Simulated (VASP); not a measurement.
Consider the following.

```xyz
2
Lattice="0.0000 2.9850 2.9850 2.9850 0.0000 2.9850 2.9850 2.9850 0.0000" Properties=species:S:1:pos:R:3 pbc="T T T"
Eu     0.0000     0.0000     0.0000
S      2.9850     2.9850     2.9850
```

Method: r2SCAN meta-GGA, VASP's PBE PAW potentials (set 64) (plane waves; VASP). Run with 520 eV cut-off, 7×7×7 Γ-centred mesh, Gaussian smearing of 0.050 eV, potentials Eu_2 S.

The 4f electrons are frozen in the core of the lanthanide potential, so 4f levels, which can set the real gap, and their magnetism are missing. Energy and stress use the plane-wave basis of the starting cell.

### Question
The ions, cell shape and volume are relaxed. Give the cell that the relaxation ends in.

### Answer

```xyz
2
Lattice="0.0000 2.9254 2.9254 2.9254 0.0000 2.9254 2.9254 2.9254 0.0000" Properties=species:S:1:pos:R:3 pbc="T T T"
Eu     0.0000     0.0000     0.0000
S      2.9254     2.9254     2.9254
```
Space group Fm-3m (225), at a tolerance of 0.03 Å.

### Question
How do energy and volume change from the first to the last step?

### Answer
The energy (σ→0) changes by -17.2 meV/atom and the volume by -5.9 %, in 3 ionic steps.

The compound is EuS in the rock salt structure. This run relaxes it. Symmetry was kept, so distortions that lower it aren't found.
